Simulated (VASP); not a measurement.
# YIn (Fm-3m) in VASP: a series of runs

The runs below take YIn through single point, with r2SCAN.

Everything below comes from runs of VASP 6.6.1. Logs are shortened: lines on timing, memory, paths and dates and some standing lists are left out, and cuts for length are marked.

### Step 1. The cell of the first run

It takes space group Fm-3m (No. 225, cubic). The conventional cell has a = 5.612 Å, b = 5.612 Å, c = 5.612 Å, α = 90.00°, β = 90.00°, γ = 90.00°. Within 3.7 Å of Y (site symmetry m-3m) lie 6 In at 2.81 Å. Within 3.7 Å of In (site symmetry m-3m) lie 6 Y at 2.81 Å.

### Step 2. Single point, r2SCAN

Input file POSCAR:

```
YIn
1.0
    0.0000000000      2.8058668023      2.8058668023
    2.8058668023      0.0000000000      2.8058668023
    2.8058668023      2.8058668023      0.0000000000
Y In
1 1
Direct
    0.0000000000      0.0000000000      0.0000000000
    0.5000000000      0.5000000000      0.5000000000
```

Input file INCAR.step1:

```
PREC = Accurate ; ENCUT = 550
ISMEAR = -1 ; SIGMA = 0.1
LREAL = F ; LASPH = T
NELM = 120 ; NBANDS = 19
GGA = PE ; ALGO = Normal
EDIFF = 1E-5 ; LWAVE = T
LCHARG = F ; GGA_COMPAT = F
```

Input file INCAR.step2:

```
PREC = Accurate ; ENCUT = 550
EDIFF = 1E-6 ; ISMEAR = -1
SIGMA = 0.1 ; LREAL = F
LASPH = T ; NELM = 120
ALGO = Normal ; ISIF = 2
LWAVE = F ; LCHARG = F
METAGGA = R2SCAN ; LMIXTAU = T
NBANDS = 19 ; ISTART = 1
GGA_COMPAT = F
```

Input file KPOINTS:

```
regular mesh
0
Gamma
  7 7 7
```

Potentials or basis: VASP PAW PBE potentials, release 64 (Y_sv, In_d).

The run is started by

```bash
cat potpaw_PBE.64/Y_sv/POTCAR potpaw_PBE.64/In_d/POTCAR > POTCAR
cp INCAR.step1 INCAR
mpirun -np 1 vasp_std > vasp.out
cp INCAR.step2 INCAR
mpirun -np 1 vasp_std > vasp.out
```

OUTCAR:

```text
PREC = Accurate
   ENCUT = 550
   EDIFF = 1E-6
   ISMEAR = -1
   LREAL = F
   LASPH = T
   NELM = 120
   ISIF = 2
   METAGGA = R2SCAN
   ISTART = 1

 ion  position               nearest neighbor table
   1  0.000  0.000  0.000-   2 2.81   2 2.81   2 2.81   2 2.81   2 2.81   2 2.81
   2  0.500  0.500  0.500-   1 2.81   1 2.81   1 2.81   1 2.81   1 2.81   1 2.81

  LATTYP: Found a face centered cubic cell.
 ALAT       =     5.6117336046

  Lattice vectors:

 A1 = (   0.0000000000,   2.8058668023,   2.8058668023)
 A2 = (   2.8058668023,   0.0000000000,   2.8058668023)
 A3 = (   2.8058668023,   2.8058668023,   0.0000000000)

Analysis of symmetry for initial positions (statically):
=====================================================================
 Subroutine PRICEL returns:
 Original cell was already a primitive cell.

 Routine SETGRP: Setting up the symmetry group for a
 face centered cubic supercell.

 Subroutine GETGRP returns: Found 48 space group operations
 (whereof 48 operations were pure point group operations)
 out of a pool of 48 trial point group operations.

The static configuration has the point symmetry O_h .

Analysis of symmetry for dynamics (positions and initial velocities):
=====================================================================
 Subroutine PRICEL returns:
 Original cell was already a primitive cell.

 Routine SETGRP: Setting up the symmetry group for a
 face centered cubic supercell.

 Subroutine GETGRP returns: Found 48 space group operations
 (whereof 48 operations were pure point group operations)
 out of a pool of 48 trial point group operations.

The dynamic configuration has the point symmetry O_h .

 Subroutine INISYM returns: Found 48 space group operations
 (whereof 48 operations are pure point group operations),
 and found     1 'primitive' translations

----------------------------------------------------------------------------------------

                                     Primitive cell

  volume of cell :      44.1806

  direct lattice vectors                    reciprocal lattice vectors
     0.000000000  2.805866802  2.805866802    -0.178198053  0.178198053  0.178198053
     2.805866802  0.000000000  2.805866802     0.178198053 -0.178198053  0.178198053
     2.805866802  2.805866802  0.000000000     0.178198053  0.178198053 -0.178198053

  length of vectors
     3.968094886  3.968094886  3.968094886     0.308648081  0.308648081  0.308648081

  position of ions in fractional coordinates (direct lattice)
[... 70 lines left out ...]
   LSORBIT =      F    spin-orbit coupling
   LASPH  =      T    aspherical Exc in radial PAW
   ENCUT  =  550.0 eV  40.42 Ry    6.36 a.u.   7.59  7.59  7.59*2*pi/ulx,y,z
   NELM   =    120;   NELMIN=  2; NELMDL=  0     # of ELM steps
   EDIFF  = 0.1E-05   stopping-criterion for ELM
   LREAL  =      F    real-space projection
   EDIFFG = 0.1E-04   stopping-criterion for IOM
   NSW    =      0    number of steps for IOM
   IBRION =     -1    ionic relax: 0-MD 1-quasi-New 2-CG
   NFREE  =      0    steps in history (QN), initial steepest desc. (CG)
   ISIF   =      2    stress and relaxation
   ISYM   =      2    0-nonsym 1-usesym 2-fastsym
   POTIM  = 0.5000    time-step for ionic-motion
   TEBEG  =    0.0;   TEEND  =   0.0 temperature during run
   PSTRESS=    0.0 pullay stress
   NELECT =      24.0000    total number of electrons
   NUPDOWN=      -1.0000    fix difference up-down
   EMIN   =  10.00;   EMAX   =-10.00  energy-range for DOS
   EFERMI =   0.00;   METHOD = LEGACY
   ISMEAR =    -1;   SIGMA  =   0.10  broadening in eV -4-tet -1-fermi 0-gaus
   EFERMI_NEDOS =   21; number of points for ismear=-14 and -15
   IALGO  =     38    algorithm
   IMIX   =      4    mixing-type and parameters
     AMIX     =   0.40;   BMIX     =  1.00
     AMIX_MAG =   1.60;   BMIX_MAG =  1.00
  volume/ion in A,a.u.               =      22.09       149.07
  Fermi-wavevector in a.u.,A,eV,Ry     =   1.335780  2.524258 24.276979  1.784308
  Thomas-Fermi vector in A             =   2.464457
   LORBIT       =      0    0 simple, 1 ext, 2 COOP (PROOUT), +10 PAW based schemes
   METAGGA = R2SCAN    functional components
   LHFCALC =     F    Hartree Fock is set to
   AEXX    =    0.0000 exact exchange contribution
   IVDW    =     0    specifies the selected vdW correction
   LEPSILON=     F    determine dielectric tensor
   LRPA    =     F    only Hartree local field effects (RPA)
 non-spin polarized calculation
  energy-cutoff  :      550.00
  volume of cell :       44.18
 maximum number of plane-waves:      1309
   NGX = 15   NGY = 15   NGZ = 15

 number of electron      23.9999999 magnetization

 Free energy of the ion-electron system (eV)
  ---------------------------------------------------
  ext. energy  EPLUGINS =         0.00000000
  ---------------------------------------------------
  free energy    TOTEN  =       -42.15919902 eV

  energy without entropy =      -42.08657386  energy(sigma->0) =      -42.12288644

 E-fermi :   6.9806     XC(G=0): -11.9101

 val. band max:        6.9787384673   @ k =  -0.2857   0.2857   0.0000
 cond. band min:       6.9853163515   @ k =  -0.2857   0.1429   0.0000
 fundamental gap:      0.0065778842
 Fermi energy:         6.9806110889

 k-point     1 :       0.0000    0.0000    0.0000
  band No.  band energies     occupation
      1     -36.3456      2.00000
      2     -15.7346      2.00000
      3     -15.7346      2.00000
      4     -15.7346      2.00000
      5      -8.1983      2.00000
      6      -8.1983      2.00000
[... 417 lines left out ...]
      6      -8.0066      2.00000
[... 11 lines left out ...]
     18      14.5945      0.00000
     19      18.1730      0.00000

------------------------ aborting loop because EDIFF is reached ----------------------------------------

  FORCE on cell =-STRESS in cart. coord.  units (eV):
  Direction    XX          YY          ZZ          XY          YZ          ZX
  --------------------------------------------------------------------------------------
  -------------------------------------------------------------------------------------
  Total        8.3280221      8.3280221      8.3280221      0.0000000      0.0000000      0.0000000
  in kB      302.0099876    302.0099876    302.0099876      0.0000000      0.0000000      0.0000000
  external PRESSURE =     302.0099876 kB  Pullay stress =       0.0000000 kB

 VOLUME and BASIS-vectors are now :
 -----------------------------------------------------------------------------
  energy-cutoff  :      550.00
  volume of cell :       44.18
      direct lattice vectors                 reciprocal lattice vectors
     0.000000000  2.805866802  2.805866802    -0.178198053  0.178198053  0.178198053
     2.805866802  0.000000000  2.805866802     0.178198053 -0.178198053  0.178198053
     2.805866802  2.805866802  0.000000000     0.178198053  0.178198053 -0.178198053

 POSITION                                       TOTAL-FORCE (eV/Angst)
 -----------------------------------------------------------------------------------
      0.00000      0.00000      0.00000        -0.000000      0.000000      0.000000
      2.80587      2.80587      2.80587         0.000000     -0.000000     -0.000000
 -----------------------------------------------------------------------------------
    total drift:                                0.000000      0.000000      0.000000

  FREE ENERGIE OF THE ION-ELECTRON SYSTEM (eV)
  ---------------------------------------------------
  free  energy   TOTEN  =       -42.1591990187 eV

  energy  without entropy=      -42.0865738587  energy(sigma->0) =      -42.12288644
```

OSZICAR.step1:

```text
N       E                     dE             d eps       ncg     rms          rms(c)
DAV:   1     0.173366444582E+03    0.17337E+03   -0.12730E+04   771   0.168E+03
DAV:   2     0.256517873649E+01   -0.17080E+03   -0.16630E+03   774   0.376E+02
DAV:   3    -0.801058657586E+01   -0.10576E+02   -0.10423E+02   992   0.894E+01
DAV:   4    -0.839301855279E+01   -0.38243E+00   -0.38017E+00  1091   0.142E+01
DAV:   5    -0.839957086591E+01   -0.65523E-02   -0.65511E-02   926   0.187E+00    0.380E+01
DAV:   6    -0.814594093399E+01    0.25363E+00   -0.28325E-01  1037   0.554E+00    0.232E+01
DAV:   7    -0.809838438455E+01    0.47557E-01   -0.40742E-01  1254   0.534E+00    0.235E+00
DAV:   8    -0.809005039041E+01    0.83340E-02   -0.42734E-02   831   0.188E+00    0.582E-01
DAV:   9    -0.809015709763E+01   -0.10671E-03   -0.37201E-03   968   0.345E-01    0.169E-01
DAV:  10    -0.809015198690E+01    0.51107E-05   -0.22187E-04   914   0.101E-01    0.176E-01
DAV:  11    -0.809015778088E+01   -0.57940E-05   -0.51245E-05   827   0.571E-02
   1 F= -.80901578E+01 E0= -.80518619E+01  d E =-.765918E-01
```

Wall time 39 s (1 thread of Intel Xeon 6975P-C (Granite Rapids), shared host); peak memory 0.19 GiB.

Results:

```
Free energy            : -42.1592 eV
Pressure               : 30.2 GPa
Band gap on the k mesh : zero (bands 12 and 13 overlap by 2.38 eV)
```

Caveat: the cell stands under pressure; the PAW data sets were made with another functional, which shifts forces and pressure a little; spin-orbit coupling is left out, which moves the levels of the heavy elements.

### Step 3. Single point, r2SCAN

This run uses another cell than the first one, of 23.76 Å³/atom.

Input file POSCAR:

```
YIn
1.0
    0.0000000000      2.8750277853      2.8750277853
    2.8750277853      0.0000000000      2.8750277853
    2.8750277853      2.8750277853      0.0000000000
Y In
1 1
Direct
    0.0000000000      0.0000000000      0.0000000000
    0.5000000000      0.5000000000      0.5000000000
```

Input file INCAR.step1:

```
SYSTEM = YIn
PREC = Accurate ; ENCUT = 550
ISMEAR = -1 ; SIGMA = 0.1
LREAL = .False. ; LASPH = .True.
NELM = 120 ; NBANDS = 19
GGA = PE ; ALGO = Normal
EDIFF = 1E-5 ; LWAVE = .True.
LCHARG = .False. ; GGA_COMPAT = .False.
```

Input file INCAR.step2:

```
SYSTEM = YIn
PREC = Accurate ; ENCUT = 550
EDIFF = 1E-6 ; ISMEAR = -1
SIGMA = 0.1 ; LREAL = .False.
LASPH = .True. ; NELM = 120
ALGO = Normal ; ISIF = 2
LWAVE = .False. ; LCHARG = .True.
METAGGA = R2SCAN ; LMIXTAU = .True.
LELF = .True. ; LVHAR = .True.
NBANDS = 19 ; ISTART = 1
GGA_COMPAT = .False.
```

Input file KPOINTS:

```
Automatic mesh
0
Gamma
  7 7 7
  0 0 0
```

Potentials or basis: VASP PAW PBE potentials, release 64 (Y_sv, In_d).

The run is started by

```bash
cat potpaw_PBE.64/Y_sv/POTCAR potpaw_PBE.64/In_d/POTCAR > POTCAR
cp INCAR.step1 INCAR
mpirun -np 1 vasp_std > vasp.out
cp INCAR.step2 INCAR
mpirun -np 1 vasp_std > vasp.out
```

OUTCAR:

```text
SYSTEM = YIn
   PREC = Accurate
   ENCUT = 550
   EDIFF = 1E-6
   ISMEAR = -1
   LREAL = .False.
   LASPH = .True.
   NELM = 120
   ISIF = 2
   METAGGA = R2SCAN
   ISTART = 1

 ion  position               nearest neighbor table
   1  0.000  0.000  0.000-   2 2.88   2 2.88   2 2.88   2 2.88   2 2.88   2 2.88
   2  0.500  0.500  0.500-   1 2.88   1 2.88   1 2.88   1 2.88   1 2.88   1 2.88

  LATTYP: Found a face centered cubic cell.
 ALAT       =     5.7500555706

[... 619 lines left out ...]
     19      16.8693      0.00000

------------------------ aborting loop because EDIFF is reached ----------------------------------------

  FORCE on cell =-STRESS in cart. coord.  units (eV):
  Direction    XX          YY          ZZ          XY          YZ          ZX
  --------------------------------------------------------------------------------------
  -------------------------------------------------------------------------------------
  Total        5.9541404      5.9541404      5.9541404     -0.0000000      0.0000000     -0.0000000
  in kB      200.7120838    200.7120838    200.7120838     -0.0000000      0.0000000     -0.0000000
  external PRESSURE =     200.7120838 kB  Pullay stress =       0.0000000 kB

 VOLUME and BASIS-vectors are now :
 -----------------------------------------------------------------------------
  energy-cutoff  :      550.00
  volume of cell :       47.53
      direct lattice vectors                 reciprocal lattice vectors
     0.000000000  2.875027785  2.875027785    -0.173911363  0.173911363  0.173911363
     2.875027785  0.000000000  2.875027785     0.173911363 -0.173911363  0.173911363
     2.875027785  2.875027785  0.000000000     0.173911363  0.173911363 -0.173911363

 POSITION                                       TOTAL-FORCE (eV/Angst)
 -----------------------------------------------------------------------------------
      0.00000      0.00000      0.00000         0.000000      0.000000     -0.000000
      2.87503      2.87503      2.87503         0.000000      0.000000      0.000000
 -----------------------------------------------------------------------------------
    total drift:                                0.000000     -0.000000      0.000000

  FREE ENERGIE OF THE ION-ELECTRON SYSTEM (eV)
  ---------------------------------------------------
  free  energy   TOTEN  =       -42.6803373954 eV

  energy  without entropy=      -42.6033138236  energy(sigma->0) =      -42.64182561
```

OSZICAR.step1:

```text
N       E                     dE             d eps       ncg     rms          rms(c)
DAV:   1     0.176286854528E+03    0.17629E+03   -0.12790E+04   766   0.166E+03
DAV:   2     0.310976054584E+01   -0.17318E+03   -0.16842E+03   766   0.382E+02
DAV:   3    -0.852082709788E+01   -0.11631E+02   -0.11460E+02   987   0.920E+01
DAV:   4    -0.893288997701E+01   -0.41206E+00   -0.40842E+00  1133   0.145E+01
DAV:   5    -0.893837685904E+01   -0.54869E-02   -0.54858E-02   910   0.169E+00    0.340E+01
DAV:   6    -0.866381991694E+01    0.27456E+00   -0.30330E-01   910   0.531E+00    0.210E+01
DAV:   7    -0.861561303648E+01    0.48207E-01   -0.47827E-01  1140   0.541E+00    0.240E+00
DAV:   8    -0.860553404583E+01    0.10079E-01   -0.63958E-02   820   0.202E+00    0.803E-01
DAV:   9    -0.860551273014E+01    0.21316E-04   -0.41264E-03   926   0.396E-01    0.136E-01
DAV:  10    -0.860553001761E+01   -0.17287E-04   -0.30988E-04   990   0.116E-01    0.205E-01
DAV:  11    -0.860552576906E+01    0.42485E-05   -0.62529E-05   973   0.553E-02
   1 F= -.86055258E+01 E0= -.85647567E+01  d E =-.815381E-01
```

Wall time 35 s (1 thread of Intel Xeon 6975P-C (Granite Rapids), shared host); peak memory 0.21 GiB.

Results:

```
Free energy            : -42.6803 eV
Pressure               : 20.1 GPa
Band gap on the k mesh : zero (bands 12 and 13 overlap by 2.28 eV)
```

Caveat: the cell stands under pressure; the PAW data sets were made with another functional, which shifts forces and pressure a little; spin-orbit coupling is left out, which moves the levels of the heavy elements.

### Step 4. Single point, r2SCAN

This run uses another cell than the first one, of 26.18 Å³/atom.

Input file POSCAR:

```
YIn
1.0
    0.0000000000      2.9692555258      2.9692555258
    2.9692555258      0.0000000000      2.9692555258
    2.9692555258      2.9692555258      0.0000000000
Y In
1 1
Direct
    0.0000000000      0.0000000000      0.0000000000
    0.5000000000      0.5000000000      0.5000000000
```

Input file INCAR.step1:

```
SYSTEM = YIn
PREC = Accurate
ENCUT = 550
ISMEAR = -1
SIGMA = 0.1
LREAL = .FALSE.
LASPH = .TRUE.
NELM = 120
NBANDS = 19
GGA = PE
ALGO = Normal
EDIFF = 1E-5
LWAVE = .TRUE.
LCHARG = .FALSE.
GGA_COMPAT = .FALSE.
```

Input file INCAR.step2:

```
SYSTEM = YIn
PREC = Accurate
ENCUT = 550
EDIFF = 1E-6
ISMEAR = -1
SIGMA = 0.1
LREAL = .FALSE.
LASPH = .TRUE.
NELM = 120
ALGO = Normal
ISIF = 2
LWAVE = .FALSE.
LCHARG = .FALSE.
METAGGA = R2SCAN
LMIXTAU = .TRUE.
NBANDS = 19
ISTART = 1
GGA_COMPAT = .FALSE.
```

Input file KPOINTS:

```
regular mesh
0
G
  7 7 7
  0 0 0
```

The run is started by

```bash
cat potpaw_PBE.64/Y_sv/POTCAR potpaw_PBE.64/In_d/POTCAR > POTCAR
cp INCAR.step1 INCAR
mpirun -np 1 vasp_std > vasp.out
cp INCAR.step2 INCAR
mpirun -np 1 vasp_std > vasp.out
```

It took 37 s on 1 thread of Intel Xeon 6975P-C (Granite Rapids), shared host; peak memory 0.2 GiB.

It converged, with:

- Free energy: -43.1251 eV
- Pressure: 10.0 GPa
- Band gap on the k mesh: zero (bands 12 and 13 overlap by 2.14 eV)

Levels at points of the mesh, in eV from the Fermi level:
```
           k point  band 9  band 10  band 11  band 12  band 13  band 14  band 15  band 16
(0.00, 0.00, 0.00)  -14.73    -7.94     1.91     1.91     1.91     2.92     2.92     4.37
```

Caveat: the cell stands under pressure; the PAW data sets were made with another functional, which shifts forces and pressure a little; spin-orbit coupling is left out, which moves the levels of the heavy elements.

### Step 5. Single point, r2SCAN

This run uses another cell than the first one, of 30.42 Å³/atom.

Input file POSCAR:

```
YIn
1.0
    0.0000000000      3.1217295477      3.1217295477
    3.1217295477      0.0000000000      3.1217295477
    3.1217295477      3.1217295477      0.0000000000
Y In
1 1
Direct
    0.0000000000      0.0000000000      0.0000000000
    0.5000000000      0.5000000000      0.5000000000
```

Input file INCAR.step1:

```
PREC     = Accurate       # precision mode
ENCUT    = 550            # plane-wave cutoff, eV
ISMEAR   = -1             # smearing method
SIGMA    = 0.1            # smearing width, eV
LREAL    = F              # projectors in reciprocal space
LASPH    = T              # aspherical terms in the spheres
NELM     = 120            # most SCF steps
NBANDS   = 19             # bands
GGA      = PE             # functional
ALGO     = Normal         # electronic algorithm
EDIFF    = 1E-5           # SCF threshold, eV
LWAVE    = T              # write WAVECAR
LCHARG   = F              # write CHGCAR
GGA_COMPAT= F
```

Input file INCAR.step2:

```
PREC     = Accurate       # precision mode
ENCUT    = 550            # plane-wave cutoff, eV
EDIFF    = 1E-6           # SCF threshold, eV
ISMEAR   = -1             # smearing method
SIGMA    = 0.1            # smearing width, eV
LREAL    = F              # projectors in reciprocal space
LASPH    = T              # aspherical terms in the spheres
NELM     = 120            # most SCF steps
ALGO     = Normal         # electronic algorithm
ISIF     = 2              # what is computed and relaxed
LWAVE    = F              # write WAVECAR
LCHARG   = T              # write CHGCAR
METAGGA  = R2SCAN         # meta-GGA
LMIXTAU  = T            
LELF     = T              # ELF
LVHAR    = T            
NBANDS   = 19             # bands
ISTART   = 1            
GGA_COMPAT= F
```

Input file KPOINTS:

```
Automatic mesh
0
Gamma
  7 7 7
```

The run is started by

```bash
cat potpaw_PBE.64/Y_sv/POTCAR potpaw_PBE.64/In_d/POTCAR > POTCAR
cp INCAR.step1 INCAR
mpirun -np 1 vasp_std > vasp.out
cp INCAR.step2 INCAR
mpirun -np 1 vasp_std > vasp.out
```

Wall time 57 s (1 thread of Intel Xeon 6975P-C (Granite Rapids), shared host); peak memory 0.24 GiB.

It converged, with:

```
Free energy            : -43.3623 eV
Pressure               : 0.0 GPa
Band gap on the k mesh : zero (bands 12 and 13 overlap by 1.96 eV)
```

Levels at points of the mesh, in eV from the Fermi level:
```csv
k point,band 8,band 9,band 10,band 11,band 12,band 13,band 14,band 15,band 16,band 17
"(0.00, 0.00, 0.00)",-14.56,-14.56,-7.42,1.77,1.77,1.77,2.51,2.51,3.74,3.74
```

Caveat: the PAW data sets were made with another functional, which shifts forces and pressure a little; spin-orbit coupling is left out, which moves the levels of the heavy elements.

### Step 6. The runs side by side

| cell | gap on the mesh (eV) | pressure (GPa) |
| --- | --- | --- |
| a = 3.968 Å, angles 60.0°, 2 atoms | none | 30.2 |
| a = 4.066 Å, angles 60.0°, 2 atoms | none | 20.1 |
| a = 4.199 Å, angles 60.0°, 2 atoms | none | 10.0 |
| a = 4.415 Å, angles 60.0°, 2 atoms | none | 0.0 |

Alike in all rows: task single point; level r2SCAN; potentials or basis VASP PAW PBE potentials, release 64 (Y_sv, In_d); no spin polarisation; k mesh 7 × 7 × 7; cutoff (eV) 550; smearing fermi-dirac 0.1 eV.

Caveats: the PAW data sets were made with another functional, which shifts forces and pressure a little; spin-orbit coupling is left out, which moves the levels of the heavy elements; the cell stands under pressure (at least some runs).

Total energies depend on the potentials used, so only differences within one code and one set of settings carry meaning.

The gap in the log of VASP goes by the Fermi energy; the results here count the filled bands.